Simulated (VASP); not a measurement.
OSZICAR of a VASP run on Mn3Pt (space group Pm-3m):

**OSZICAR**
```
       N       E                     dE             d eps       ncg     rms          rms(c)
DAV:   1     0.497888268011E+03    0.49789E+03   -0.19288E+04  7944   0.127E+03
DAV:   2     0.586744656301E+01   -0.49202E+03   -0.45894E+03  7322   0.418E+02
DAV:   3    -0.347359933558E+02   -0.40603E+02   -0.37002E+02  7996   0.131E+02
DAV:   4    -0.360017454287E+02   -0.12658E+01   -0.12537E+01  7812   0.225E+01
DAV:   5    -0.360177737829E+02   -0.16028E-01   -0.16027E-01  7752   0.268E+00    0.237E+01
DAV:   6    -0.344512390746E+02    0.15665E+01   -0.21625E+01  7662   0.469E+01    0.157E+01
DAV:   7    -0.338949708566E+02    0.55627E+00   -0.10844E+01  8340   0.338E+01    0.888E+00
DAV:   8    -0.333265335602E+02    0.56844E+00   -0.11039E+00  7784   0.109E+01    0.356E+00
DAV:   9    -0.334164262987E+02   -0.89893E-01   -0.41860E-01  8320   0.791E+00    0.501E+00
DAV:  10    -0.333255046371E+02    0.90922E-01   -0.29227E-01  8264   0.680E+00    0.228E+00
DAV:  11    -0.333416017942E+02   -0.16097E-01   -0.15654E-01  7502   0.269E+00    0.151E+00
DAV:  12    -0.333421092536E+02   -0.50746E-03   -0.10461E-01  7508   0.203E+00    0.738E-01
DAV:  13    -0.333474448943E+02   -0.53356E-02   -0.79912E-02  7442   0.147E+00    0.364E-01
DAV:  14    -0.333482408922E+02   -0.79600E-03   -0.99575E-02  7400   0.145E+00    0.281E-01
DAV:  15    -0.333478371091E+02    0.40378E-03   -0.10324E-01  7406   0.146E+00    0.197E-01
DAV:  16    -0.333471180387E+02    0.71907E-03   -0.67566E-02  7370   0.118E+00    0.121E-01
DAV:  17    -0.333468698248E+02    0.24821E-03   -0.66724E-02  7304   0.120E+00    0.103E-01
DAV:  18    -0.333474137910E+02   -0.54397E-03   -0.70566E-02  7298   0.121E+00    0.122E-01
DAV:  19    -0.333477119428E+02   -0.29815E-03   -0.65135E-02  7334   0.110E+00    0.125E-01
DAV:  20    -0.333466842124E+02    0.10277E-02   -0.64356E-02  7328   0.112E+00    0.934E-02
DAV:  21    -0.333461040121E+02    0.58020E-03   -0.39939E-02  7316   0.919E-01    0.757E-02
DAV:  22    -0.333458634711E+02    0.24054E-03   -0.33084E-02  7316   0.897E-01    0.678E-02
DAV:  23    -0.333454877914E+02    0.37568E-03   -0.21226E-02  7328   0.686E-01    0.571E-02
DAV:  24    -0.333454588968E+02    0.28895E-04   -0.23756E-02  7304   0.806E-01    0.531E-02
DAV:  25    -0.333450232957E+02    0.43560E-03   -0.12339E-02  7310   0.543E-01    0.426E-02
DAV:  26    -0.333447885525E+02    0.23474E-03   -0.11466E-02  7286   0.526E-01    0.319E-02
DAV:  27    -0.333447041382E+02    0.84414E-04   -0.61068E-03  7280   0.399E-01    0.276E-02
DAV:  28    -0.333445432988E+02    0.16084E-03   -0.51917E-03  7280   0.356E-01    0.193E-02
DAV:  29    -0.333445117519E+02    0.31547E-04   -0.30371E-03  7304   0.274E-01    0.183E-02
DAV:  30    -0.333444789804E+02    0.32772E-04   -0.18407E-03  7328   0.218E-01    0.150E-02
DAV:  31    -0.333444512193E+02    0.27761E-04   -0.16834E-03  7304   0.219E-01    0.129E-02
DAV:  32    -0.333445359172E+02   -0.84698E-04   -0.25788E-03  7280   0.258E-01    0.209E-02
DAV:  33    -0.333444889728E+02    0.46944E-04   -0.28041E-03  7286   0.255E-01    0.199E-02
DAV:  34    -0.333444374127E+02    0.51560E-04   -0.91533E-04  7280   0.161E-01    0.115E-02
DAV:  35    -0.333444347781E+02    0.26346E-05   -0.11417E-03  7310   0.181E-01    0.992E-03
DAV:  36    -0.333444326601E+02    0.21180E-05   -0.85546E-04  7292   0.151E-01    0.124E-02
DAV:  37    -0.333444077114E+02    0.24949E-04   -0.46881E-04  7316   0.112E-01    0.661E-03
DAV:  38    -0.333444017447E+02    0.59666E-05   -0.20854E-04  7304   0.770E-02    0.685E-03
DAV:  39    -0.333443956389E+02    0.61059E-05   -0.16999E-04  7316   0.616E-02    0.491E-03
DAV:  40    -0.333443928006E+02    0.28383E-05   -0.35383E-05  6538   0.316E-02    0.287E-03
DAV:  41    -0.333443972626E+02   -0.44620E-05   -0.10343E-04  7136   0.538E-02    0.482E-03
DAV:  42    -0.333443918792E+02    0.53834E-05   -0.62128E-05  6640   0.418E-02    0.284E-03
DAV:  43    -0.333443906928E+02    0.11864E-05   -0.22717E-05  6490   0.265E-02    0.224E-03
DAV:  44    -0.333443913974E+02   -0.70459E-06   -0.25610E-05  6490   0.273E-02    0.259E-03
DAV:  45    -0.333443900679E+02    0.13295E-05   -0.24195E-05  6472   0.259E-02    0.168E-03
DAV:  46    -0.333443904128E+02   -0.34495E-06   -0.16762E-05  6616   0.218E-02    0.231E-03
DAV:  47    -0.333443896734E+02    0.73943E-06   -0.19364E-05  6532   0.212E-02    0.124E-03
DAV:  48    -0.333443896857E+02   -0.12273E-07   -0.74417E-06  6604   0.150E-02
   1 F= -.33344390E+02 E0= -.33244279E+02  d E =-.200222E+00  mag=     0.0000    -0.0000     9.6930
```

Problem. Which electronic solver shows in the log?

Solution. It is blocked Davidson (ALGO = Normal, or the opening steps of other solvers). The INCAR had ALGO = Normal.

Problem. How was spin treated?

Solution. With non-collinear spinors: mag has three components.

Problem. Can the final energy be trusted as converged?

Solution. The self-consistency converged, which says nothing of the cutoff, the k-mesh or the magnetic order. It stopped with EDIFF = 1E-6, NELM = 100 (PBE GGA with spin-orbit coupling, plane waves, VASP's PBE PAW potentials (set 64)).

The structure comes from a measured Mn3Pt entry of the Crystallography Open Database, whose conditions weren't checked. The cell was not relaxed at this level. The Mn moments were started parallel along z and stayed ferromagnetic, whereas Mn3Pt's ground state is a triangular antiferromagnet, so the energy and moment are not those of the ground state. The run is one of a series of settings (GGA_COMPAT = .FALSE., ISPIN removed, LNONCOLLINEAR = .TRUE., LSORBIT = .TRUE., MAGMOM = 0.0 0.0 0.0 0.0 0.0 4.0 0.0 0.0 4.0 0.0 0.0 4.0, program vasp_ncl against the base run), some of them coarse on purpose.
